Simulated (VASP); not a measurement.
Wanted: the native input for a VASP 6.6.1 run.

| Property | Result |
| --- | --- |
| Task | single point |
| Functional | LDA |
| Potentials or basis | VASP PAW LDA potentials, release 64 (V_sv, Se) |
| Cutoff | 520 eV |
| k mesh | 5 × 5 × 5 |
| Occupations | gaussian, width 0.05 eV |
| Spin | collinear spin, random start |
| Starting moments | [1.84, 0.0] μB |
| Hubbard terms | V d U = 4 eV |
| Further INCAR settings | ALGO = Fast; EDIFF = 1e-07; NBANDS = 20 |

The structure of VSe lies in POSCAR:

```
VSe
1.0
    0.0000000000      3.0265211600      3.0265211600
    3.0265211600      0.0000000000      3.0265211600
    3.0265211600      3.0265211600      0.0000000000
V Se
1 1
Direct
    0.0000000000      0.0000000000      0.0000000000
    0.2500000000      0.2500000000      0.2500000000
```

The cell comes from a database or a generator and needn't be the stable form of this composition.

These files were run (other wordings do the same):

INCAR

```
PREC = Accurate
ENCUT = 520
EDIFF = 1E-7
ISMEAR = 0
SIGMA = 0.05
LREAL = False
LASPH = True
NELM = 100
ALGO = Fast
ISIF = 2
LWAVE = False
LCHARG = False
ISPIN = 2
MAGMOM = 1.84 0
LORBIT = 11
LMAXMIX = 4
LDAU = True
LDAUTYPE = 2
LDAUL = 2 -1
LDAUU = 4 0
LDAUJ = 0 0
LDAUPRINT = 1
GGA = CA
NBANDS = 20
```

KPOINTS

```
Automatic mesh
0
Gamma
  5 5 5
```

Potentials or basis: VASP PAW LDA potentials, release 64 (V_sv, Se).

Run with:

```console
$ cat potpaw_LDA.64/V_sv/POTCAR potpaw_LDA.64/Se/POTCAR > POTCAR
$ mpirun -np 1 vasp_std > vasp.out
```

It gave:

The pressure is -7.3 GPa and the band gap on the k mesh is none (metal or under the smearing width). The net moment is 3.00 μB per cell and the site moments are V +2.72; Se -0.13 μB. The valence electrons inside the program's atomic spheres are V 11.29; Se 3.88.

Run time: 18 s on 1 thread of Intel(R) Xeon(R) Platinum 8375C CPU @ 2.90GHz (Ice Lake), with other jobs on the host, peak memory 0.17 GiB.
